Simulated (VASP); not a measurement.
# Hf2B3 (P-3m1) in VASP: a series of runs

The runs below take Hf2B3 through single point, relaxation of cell and atoms, with PBE.

Program: VASP 6.6.1. These are calculated values, not measurements. Logs are shortened: lines on timing, memory, paths and dates and some standing lists are left out, and cuts for length are marked.

## Step 1: The cell of the first run

The structure is trigonal, space group P-3m1 (No. 164). The conventional cell has a = 3.941 Å, b = 3.941 Å, c = 4.897 Å, α = 90.00°, β = 90.00°, γ = 120.00°. Within 3.0 Å of Hf (site symmetry 3m) lie 8 B at 2.28 to 2.58 Å. Within 3.4 Å of B (site symmetry -3m) lie 6 Hf at 2.58 Å and 6 B at 2.62 Å. Within 3.0 Å of B (site symmetry 3m) lie 5 Hf at 2.28 to 2.52 Å and 3 B at 2.62 Å.

## Step 2: Single point, PBE

The input, INCAR:

```
PREC = Accurate
ENCUT = 520
EDIFF = 1E-7
ISMEAR = 0
SIGMA = 0.1
LREAL = False
LASPH = True
NELM = 60
ALGO = Normal
ISIF = 2
LWAVE = False
LCHARG = True
GGA = PE
LELF = True
LVHAR = True
NBANDS = 22
```

The input, KPOINTS:

```
Automatic mesh
0
Gamma
  6 6 4
```

The input, POSCAR:

```
Hf2B3
1.0
    3.9405225000      0.0000000000      0.0000000000
   -1.9702612501      3.4125925892      0.0000000000
    0.0000000000      0.0000000000      4.8970032490
Hf B
2 3
Direct
    0.3333333333      0.6666666667      0.2480525576
    0.6666666667      0.3333333333      0.7519474424
    0.0000000000      0.0000000000      0.0000000000
    0.3333333333      0.6666666667      0.7341871325
    0.6666666667      0.3333333333      0.2658128675
```

Potentials or basis: VASP PAW PBE potentials, release 64 (Hf_pv, B).

Run with:

```bash
$ cat potpaw_PBE.64/Hf_pv/POTCAR potpaw_PBE.64/B/POTCAR > POTCAR
$ mpirun -np 1 vasp_std > vasp.out
```

OUTCAR:

```text
PREC = Accurate
   ENCUT = 520
   EDIFF = 1E-7
   ISMEAR = 0
   LREAL = False
   LASPH = True
   NELM = 60
   ISIF = 2
   GGA = PE

 ion  position               nearest neighbor table
   1  0.333  0.667  0.248-   5 2.28   5 2.28   5 2.28   4 2.38   4 2.52   3 2.58   3 2.58   3 2.58
                             2 3.33   2 3.33   2 3.33   2 3.36   2 3.36   2 3.36
   2  0.667  0.333  0.752-   4 2.28   4 2.28   4 2.28   5 2.38   5 2.52   3 2.58   3 2.58   3 2.58
                             1 3.33   1 3.33   1 3.33   1 3.36   1 3.36   1 3.36
   3  0.000  0.000  0.000-   1 2.58   2 2.58   2 2.58   1 2.58   2 2.58   1 2.58
   4  0.333  0.667  0.734-   2 2.28   2 2.28   2 2.28   1 2.38   1 2.52
   5  0.667  0.333  0.266-   1 2.28   1 2.28   1 2.28   2 2.38   2 2.52

  LATTYP: Found a hexagonal cell.
 ALAT       =     3.9405225000
 C/A-ratio  =     1.2427294220

  Lattice vectors:

 A1 = (   3.9405225000,   0.0000000000,   0.0000000000)
 A2 = (  -1.9702612501,   3.4125925892,   0.0000000000)
 A3 = (   0.0000000000,   0.0000000000,   4.8970032490)

Analysis of symmetry for initial positions (statically):
=====================================================================
 Subroutine PRICEL returns:
 Original cell was already a primitive cell.

 Routine SETGRP: Setting up the symmetry group for a
 hexagonal supercell.

 Subroutine GETGRP returns: Found 12 space group operations
 (whereof 12 operations were pure point group operations)
 out of a pool of 24 trial point group operations.

The static configuration has the point symmetry D_3d.

Analysis of symmetry for dynamics (positions and initial velocities):
=====================================================================
 Subroutine PRICEL returns:
 Original cell was already a primitive cell.

 Routine SETGRP: Setting up the symmetry group for a
 hexagonal supercell.

 Subroutine GETGRP returns: Found 12 space group operations
 (whereof 12 operations were pure point group operations)
 out of a pool of 24 trial point group operations.

The dynamic configuration has the point symmetry D_3d.

 Subroutine INISYM returns: Found 12 space group operations
 (whereof 12 operations are pure point group operations),
 and found     1 'primitive' translations

----------------------------------------------------------------------------------------

                                     Primitive cell

  volume of cell :      65.8520

  direct lattice vectors                    reciprocal lattice vectors
     3.940522500  0.000000000  0.000000000     0.253773453  0.146516171  0.000000000
    -1.970261250  3.412592589  0.000000000     0.000000000  0.293032342  0.000000000
     0.000000000  0.000000000  4.897003249     0.000000000  0.000000000  0.204206522

  length of vectors
     3.940522500  3.940522500  4.897003249     0.293032342  0.293032342  0.204206522

  position of ions in fractional coordinates (direct lattice)
     0.333333333  0.666666667  0.248052558
     0.666666667  0.333333333  0.751947442
     0.000000000  0.000000000  0.000000000
     0.333333333  0.666666667  0.734187132
     0.666666667  0.333333333  0.265812868

  ion indices of the primitive-cell ions
   primitive index   ion index
                 1           1
                 2           2
                 3           3
                 4           4
                 5           5

----------------------------------------------------------------------------------------

 KPOINTS: Automatic mesh

Automatic generation of k-mesh.
 Grid dimensions read from file:
 generate k-points for:    6    6    4

 Generating k-lattice:

  Cartesian coordinates                     Fractional coordinates (reciprocal lattice)
     0.042295575  0.024419362  0.000000000     0.166666667  0.000000000  0.000000000
     0.000000000  0.048838724  0.000000000     0.000000000  0.166666667  0.000000000
     0.000000000  0.000000000  0.051051630     0.000000000  0.000000000  0.250000000

  Length of vectors
     0.048838724  0.048838724  0.051051630

  Shift w.r.t. Gamma in fractional coordinates (k-lattice)
     0.000000000  0.000000000  0.000000000

 Subroutine IBZKPT returns following result:
 ===========================================

 Found     24 irreducible k-points:

 Following reciprocal coordinates:
            Coordinates               Weight
  0.000000  0.000000  0.000000      1.000000
  0.166667 -0.000000  0.000000      6.000000
  0.333333 -0.000000  0.000000      6.000000
  0.500000  0.000000  0.000000      3.000000
  0.166667  0.166667  0.000000      6.000000
  0.333333  0.166667  0.000000     12.000000
[... 16 lines left out ...]
  0.333333  0.166667  0.500000     12.000000
  0.333333  0.333333  0.500000      2.000000
   k-points           NKPTS =     24   k-points in BZ     NKDIM =     24   number of bands    NBANDS=     22
   number of dos      NEDOS =    301   number of ions     NIONS =      5
   total plane-waves  NPLWV =  32400
   dimension x,y,z NGX =    30 NGY =   30 NGZ =   36
   dimension x,y,z NGXF=    60 NGYF=   60 NGZF=   72
   ions per type =               2   3
   NGX,Y,Z   is equivalent  to a cutoff of  12.66, 12.66, 12.22 a.u.
   NGXF,Y,Z  is equivalent  to a cutoff of  25.31, 25.31, 24.44 a.u.
 SYSTEM =  unknown system
   PREC   = accura    normal or accurate (medium, high low for compatibility)
   ISTART =      0    job   : 0-new  1-cont  2-samecut
   ICHARG =      2    charge: 1-file 2-atom 10-const
   ISPIN  =      1    spin polarized calculation?
   LNONCOLLINEAR =      F non collinear calculations
   LSORBIT =      F    spin-orbit coupling
   LASPH  =      T    aspherical Exc in radial PAW
   ENCUT  =  520.0 eV  38.22 Ry    6.18 a.u.   7.33  7.33  9.11*2*pi/ulx,y,z
   NELM   =     60;   NELMIN=  2; NELMDL= -5     # of ELM steps
   EDIFF  = 0.1E-06   stopping-criterion for ELM
   LREAL  =      F    real-space projection
   EDIFFG = 0.1E-05   stopping-criterion for IOM
   NSW    =      0    number of steps for IOM
   IBRION =     -1    ionic relax: 0-MD 1-quasi-New 2-CG
   NFREE  =      0    steps in history (QN), initial steepest desc. (CG)
   ISIF   =      2    stress and relaxation
   ISYM   =      2    0-nonsym 1-usesym 2-fastsym
   POTIM  = 0.5000    time-step for ionic-motion
   TEBEG  =    0.0;   TEEND  =   0.0 temperature during run
   PSTRESS=    0.0 pullay stress
   NELECT =      29.0000    total number of electrons
   NUPDOWN=      -1.0000    fix difference up-down
   EMIN   =  10.00;   EMAX   =-10.00  energy-range for DOS
   EFERMI =   0.00;   METHOD = LEGACY
   ISMEAR =     0;   SIGMA  =   0.10  broadening in eV -4-tet -1-fermi 0-gaus
   EFERMI_NEDOS =   21; number of points for ismear=-14 and -15
   IALGO  =     38    algorithm
   IMIX   =      4    mixing-type and parameters
     AMIX     =   0.40;   BMIX     =  1.00
     AMIX_MAG =   1.60;   BMIX_MAG =  1.00
  volume/ion in A,a.u.               =      13.17        88.88
  Fermi-wavevector in a.u.,A,eV,Ry     =   1.245522  2.353695 21.107047  1.551324
  Thomas-Fermi vector in A             =   2.379740
   LORBIT       =      0    0 simple, 1 ext, 2 COOP (PROOUT), +10 PAW based schemes
   GGA     = PE    functional components
   LHFCALC =     F    Hartree Fock is set to
   AEXX    =    0.0000 exact exchange contribution
   IVDW    =     0    specifies the selected vdW correction
   LEPSILON=     F    determine dielectric tensor
   LRPA    =     F    only Hartree local field effects (RPA)
 non-spin polarized calculation
 Gauss-broadening in eV      SIGMA  =   0.10
  energy-cutoff  :      520.00
  volume of cell :       65.85
 maximum number of plane-waves:      1801
 NGX is ok and might be reduce to    30
   NGX = 15   NGY = 15   NGZ = 19

 number of electron      28.9999999 magnetization

 Free energy of the ion-electron system (eV)
  ---------------------------------------------------
  ext. energy  EPLUGINS =         0.00000000
  ---------------------------------------------------
  free energy    TOTEN  =       -38.95065217 eV

  energy without entropy =      -38.94267905  energy(sigma->0) =      -38.94666561

 E-fermi :   5.2446     XC(G=0): -11.4819

 val. band max:        5.2329475664   @ k =   0.0000   0.0000   0.2500
 cond. band min:       5.3712420697   @ k =   0.3333   0.1667   0.2500
 fundamental gap:      0.1382945034
 Fermi energy:         5.2445927229

 k-point     1 :       0.0000    0.0000    0.0000
  band No.  band energies     occupation
      1     -25.1011      2.00000
      2     -25.0407      2.00000
      3     -25.0407      2.00000
      4     -24.9066      2.00000
      5     -24.9066      2.00000
      6     -24.6682      2.00000
[... 14 lines left out ...]
     21       8.2649      0.00000
     22      11.6937      0.00000

 k-point     2 :       0.1667   -0.0000    0.0000
  band No.  band energies     occupation
      1     -25.0742      2.00000
      2     -25.0614      2.00000
      3     -25.0563      2.00000
      4     -24.9344      2.00000
      5     -24.9042      2.00000
      6     -24.6916      2.00000
[... 14 lines left out ...]
     21       8.9574      0.00000
     22      10.4905      0.00000

 k-point     3 :       0.3333   -0.0000    0.0000
  band No.  band energies     occupation
      1     -25.1043      2.00000
      2     -25.0847      2.00000
      3     -25.0104      2.00000
      4     -24.9826      2.00000
      5     -24.9020      2.00000
      6     -24.7532      2.00000
[... 14 lines left out ...]
     21       9.3417      0.00000
     22      10.1458      0.00000
[... 476 lines left out ...]
 k-point    23 :       0.3333    0.1667    0.5000
  band No.  band energies     occupation
      1     -25.1596      2.00000
      2     -25.1539      2.00000
      3     -25.0289      2.00000
      4     -25.0078      2.00000
      5     -24.7716      2.00000
      6     -24.7683      2.00000
[... 14 lines left out ...]
     21      10.2216      0.00000
     22      10.6649      0.00000

 k-point    24 :       0.3333    0.3333    0.5000
  band No.  band energies     occupation
      1     -25.1587      2.00000
      2     -25.1587      2.00000
      3     -25.0551      2.00000
      4     -25.0287      2.00000
      5     -24.7578      2.00000
      6     -24.7578      2.00000
[... 14 lines left out ...]
     21      10.7004      0.00000
     22      10.7004      0.00000

------------------------ aborting loop because EDIFF is reached ----------------------------------------

  FORCE on cell =-STRESS in cart. coord.  units (eV):
  Direction    XX          YY          ZZ          XY          YZ          ZX
  --------------------------------------------------------------------------------------
  -------------------------------------------------------------------------------------
  Total        0.0546586      0.0546586      0.0414220     -0.0000000      0.0000000     -0.0000000
  in kB        1.3298424      1.3298424      1.0077976     -0.0000000      0.0000000     -0.0000000
  external PRESSURE =       1.2224941 kB  Pullay stress =       0.0000000 kB

 VOLUME and BASIS-vectors are now :
 -----------------------------------------------------------------------------
  energy-cutoff  :      520.00
  volume of cell :       65.85
      direct lattice vectors                 reciprocal lattice vectors
     3.940522500  0.000000000  0.000000000     0.253773453  0.146516171  0.000000000
    -1.970261250  3.412592589  0.000000000     0.000000000  0.293032342  0.000000000
     0.000000000  0.000000000  4.897003249     0.000000000  0.000000000  0.204206522

 POSITION                                       TOTAL-FORCE (eV/Angst)
 -----------------------------------------------------------------------------------
     -0.00000      2.27506      1.21471         0.000000     -0.000000      0.002001
      1.97026      1.13753      3.68229        -0.000000      0.000000     -0.002001
      0.00000      0.00000      0.00000        -0.000000      0.000000      0.000000
     -0.00000      2.27506      3.59532        -0.000000      0.000000      0.026135
      1.97026      1.13753      1.30169         0.000000      0.000000     -0.026135
 -----------------------------------------------------------------------------------
    total drift:                               -0.000000      0.000000      0.000000

  FREE ENERGIE OF THE ION-ELECTRON SYSTEM (eV)
  ---------------------------------------------------
  free  energy   TOTEN  =       -38.9506521688 eV

  energy  without entropy=      -38.9426790505  energy(sigma->0) =      -38.94666561
```

Wall time 46 s (1 thread of Intel Xeon 8259CL, shared host); peak memory 0.2 GiB.

What came out:

| Item | Value |
| --- | --- |
| Free energy | -38.9507 eV |
| Pressure | 0.1 GPa |
| Largest force | 0.026 eV/Å |
| Band gap on the k mesh | zero (an odd number of electrons rules out a gap without spin polarisation) |

Forces in eV/Å, atoms in the order of the input:
```
Hf   0.000  0.000  0.002
Hf   0.000  0.000 -0.002
B    0.000  0.000  0.000
B    0.000  0.000  0.026
B    0.000  0.000 -0.026
```

Levels at points of the mesh, in eV from the Fermi level:
```tsv
k point	band 11	band 12	band 13	band 14	band 15	band 16	band 17	band 18	band 19	band 20
(0.00, 0.00, 0.00)	-3.80	-2.37	-2.37	0.17	0.62	0.62	0.97	1.69	1.69	2.58
(0.50, 0.00, 0.00)	-2.74	-2.70	-2.55	-0.80	0.33	0.41	0.86	1.79	3.01	4.17
(0.00, 0.00, 0.50)	-3.03	-2.89	-2.79	-2.79	-0.14	1.58	2.55	2.55	3.02	3.02
(0.50, 0.00, 0.50)	-3.02	-2.99	-2.94	-1.35	0.15	0.62	0.91	2.63	3.15	4.35
```

Caveat: spin-orbit coupling is left out, which moves the levels of the heavy elements.

## Step 3: Relaxation of cell and atoms, PBE

This run uses another cell than the first one, of 11.45 Å³/atom.

The input, INCAR:

```
SYSTEM = Hf2B3
  PREC = Accurate
  ENCUT = 600
  EDIFF = 1E-6
  ISMEAR = 0
  SIGMA = 0.1
  LREAL = .False.
  LASPH = .True.
  NELM = 80
  ALGO = Normal
  ISIF = 3
  LWAVE = .False.
  LCHARG = .False.
  GGA = PE
  IBRION = 2
  NSW = 90
  EDIFFG = -0.04
```

The input, KPOINTS:

```
Automatic mesh
0
Gamma
  6 6 4
  0 0 0
```

The input, POSCAR:

```
Hf2B3
1.0
    3.4895266659      0.0000000000      0.0000000000
   -1.7447633330      3.0220187399      0.0000000000
    0.0000000000      0.0000000000      5.4291366655
Hf B
2 3
Direct
    0.3333333333      0.6666666667      0.2450000000
    0.6666666667      0.3333333333      0.7550000000
    0.0000000000      0.0000000000      0.0000000000
    0.3333333333      0.6666666667      0.6450000000
    0.6666666667      0.3333333333      0.3550000000
```

Potentials or basis: VASP PAW PBE potentials, release 64 (Hf_pv, B).

Run with:

```bash
$ cat potpaw_PBE.64/Hf_pv/POTCAR potpaw_PBE.64/B/POTCAR > POTCAR
$ mpirun -np 1 vasp_std > vasp.out
```

Run time: 16 min. Hardware: 1 thread of Intel Xeon 8259CL, shared host; peak memory 0.21 GiB.

The run converged. Its results:

- Free energy: -38.9497 eV
- Relaxed volume: 13.17 Å³/atom
- Relaxed cell: a = 3.941 Å, b = 3.941 Å, c = 4.896 Å, α = 90.00°, β = 90.00°, γ = 120.00°
- Space group after relaxing (to 0.1 Å): P-3m1 (No. 164)
- Energy gained by relaxing: 600.8 meV/atom
- Ionic steps: 28
- Pressure after relaxing: 0.1 GPa
- Largest force after relaxing: 0.019 eV/Å
- Band gap on the k mesh: zero (an odd number of electrons rules out a gap without spin polarisation)

Forces in eV/Å, atoms in the order of the input:
```
Hf   0.000  0.000 -0.019
Hf   0.000  0.000  0.019
B    0.000  0.000  0.000
B    0.000  0.000 -0.010
B    0.000  0.000  0.010
```

Step by step:
```csv
step,energy change (eV),largest force (eV/Å),pressure (GPa),volume (Å³)
1,0.0000,3.3397,42.28,57.25
2,-0.5513,0.2640,-21.65,85.93
3,-1.8388,0.7636,-3.37,70.77
4,-1.8405,0.8041,-2.59,70.38
5,-1.8403,0.8343,-2.02,70.10
6,-1.9493,0.5178,-0.30,68.75
7,-1.9866,0.4651,1.88,67.52
8,-2.0235,0.5907,-1.05,68.70
9,-2.0329,0.6360,-3.26,69.69
10,-2.0466,0.6801,-3.52,69.78
11,-2.0876,0.9189,-4.26,70.03
12,-2.1509,1.3239,-5.54,70.48
13,-2.2119,1.3819,-4.74,69.96
14,-2.3336,1.6408,-1.45,68.39
15,-2.0111,2.7947,9.41,65.13
16,-2.3293,1.6839,-0.29,67.96
17,-2.4350,1.5631,0.29,67.51
18,-2.6983,1.0848,2.07,66.18
19,-2.8798,0.4783,6.81,63.58
20,-2.9700,0.5694,0.21,65.57
21,-2.9740,0.5419,1.25,65.22
22,-2.9935,0.2064,0.71,65.49
23,-2.9999,0.1752,0.24,65.75
24,-3.0025,0.1110,-0.15,65.92
25,-3.0030,0.0649,-0.43,66.03
26,-3.0037,0.0411,0.06,65.84
27,-3.0037,0.0437,0.08,65.83
28,-3.0039,0.0187,0.07,65.85
```

Final structure:
```
Hf B
1.0
     3.94088    0.00000    0.00000
    -1.97044    3.41290    0.00000
     0.00000    0.00000    4.89605
Hf B
2 3
Direct
  0.33333 0.66667 0.24866
  0.66667 0.33333 0.75134
  0.00000 0.00000 0.00000
  0.33333 0.66667 0.73544
  0.66667 0.33333 0.26456
```

Levels at points of the mesh, in eV from the Fermi level:
```
           k point  band 12  band 13  band 14  band 15  band 16  band 17  band 18
(0.00, 0.00, 0.00)    -2.38    -2.38     0.15     0.62     0.62     0.97     1.67
(0.50, 0.00, 0.00)    -2.69    -2.55    -0.78     0.33     0.40     0.86     1.78
(0.00, 0.00, 0.50)    -2.88    -2.80    -2.80    -0.15     1.57     2.56     2.56
(0.50, 0.00, 0.50)    -2.98    -2.96    -1.34     0.14     0.61     0.91     2.61
```

Caveat: the volume moved by over 15 % at a fixed basis, so the end points are rough; spin-orbit coupling is left out, which moves the levels of the heavy elements.

The gap in the log of VASP goes by the Fermi energy; the results here count the filled bands.